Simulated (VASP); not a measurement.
VASP runs on C (graphite) share one base input (PBE GGA, plane waves, VASP's PBE PAW potentials (set 64)) and change the settings named in each case.

### INCAR
```
LREAL = .FALSE.
SYSTEM = C
ISIF = 2
LWAVE = .FALSE.
ISMEAR = 1
GGA = PE   # PBE
SIGMA = 0.1   # width (eV)
LCHARG = .FALSE.
EDIFF = 1E-6   # SCF stop (eV)
ENCUT = 520   # plane-wave cut-off (eV)
PREC = Accurate
ALGO = Normal   # blocked Davidson
NELM = 100   # most electronic steps
LASPH = .TRUE.   # aspherical one-centre terms
```

### POSCAR
```
C
1
    1.2546000000    -2.1730300000     0.0000000000
    1.2546000000     2.1730300000     0.0000000000
    0.0000000000     0.0000000000     6.8442000000
C
4
Direct
  0.0000000000   0.0000000000   0.2500000000
  0.0000000000   0.0000000000   0.7500000000
  0.3333330000   0.6666670000   0.2500000000
  0.6666670000   0.3333330000   0.7500000000
```

**KPOINTS**
```
Automatic
0
G
  13 13 4
0 0 0
```

POTCAR, in this order: C (PBE.64 set). Program: vasp_std.

```
change                                    E(σ→0) (eV/atom)
----------------------------------------  ----------------
base run                                           -9.1967
ISMEAR = 0, NELECT = 15.5, SIGMA = 0.05                  ?
ISMEAR = 0, NELECT = 15.9, SIGMA = 0.05            -9.2868
ISMEAR = 0, NELECT = 15.98, SIGMA = 0.05           -9.2159
ISMEAR = 0, NELECT = 16.02, SIGMA = 0.05           -9.1733
ISMEAR = 0, NELECT = 16.1, SIGMA = 0.05                  ?
ISMEAR = 0, NELECT = 16.5, SIGMA = 0.05            -8.5205
```

Problem. Complete the blanks.

Solution. 
- ISMEAR = 0, NELECT = 15.5, SIGMA = 0.05, E(σ→0) (eV/atom): -9.5623
- ISMEAR = 0, NELECT = 16.1, SIGMA = 0.05, E(σ→0) (eV/atom): -9.0757

Charged cells carry a uniform compensating background. Their energies depend on the zero of the potential and leave out the energy of the electrons added or removed, so they don't rank stability.

Left out are runs that ran out of time, are held back, or changed the cell or the kind of run, fixed moments of cells without a moment, rows past the twelfth, gaps on odd meshes, pressures of charged cells and columns that move by less than the noise.

The compound is C in the graphite structure. The cell was not relaxed at this level and is stretched in the plane of the layers.
